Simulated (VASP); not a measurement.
```xyz
4
Lattice="1.4757 0.8520 5.1656 -1.4757 0.8520 5.1656 0.0000 -1.7040 5.1656" Properties=species:S:1:pos:R:3 pbc="T T T"
Na     0.0000     0.0000     7.7484
Cr     0.0000     1.7040    10.3312
O      0.0000     0.0000     4.1484
O      0.0000     0.0000    11.3484
```

All values below come from LDA (Ceperley-Alder, Perdew-Zunger), VASP's LDA PAW potentials (set 64) (plane waves; VASP 6.6.1). Run with 520 eV cut-off, 10×10×10 Γ-centred mesh, tetrahedra with Blöchl corrections, potentials Na_pv Cr_pv O.

The run has a spin-polarised start. Other spin orders were not tried in this run.

Problem. What does the run give for the cell moment, energy per atom (σ→0)?

Solution. 
```json
{
 "cell_moment": "3.00 μB",
 "energy per atom (σ→0)": "-7.767 eV/atom"
}
```

Problem. Give the moment on each site (PAW-sphere projection).

Solution. 
```tsv
site	moment (μB)
Na1	0.00
Cr2	2.79
O3	0.03
O4	0.03
```

The absolute energy has meaning only against runs of the same code, potentials and settings.

The structure comes from a computed database's NaCrO2 entry (R-3m); how it stands against other phases isn't given here. It was relaxed first.
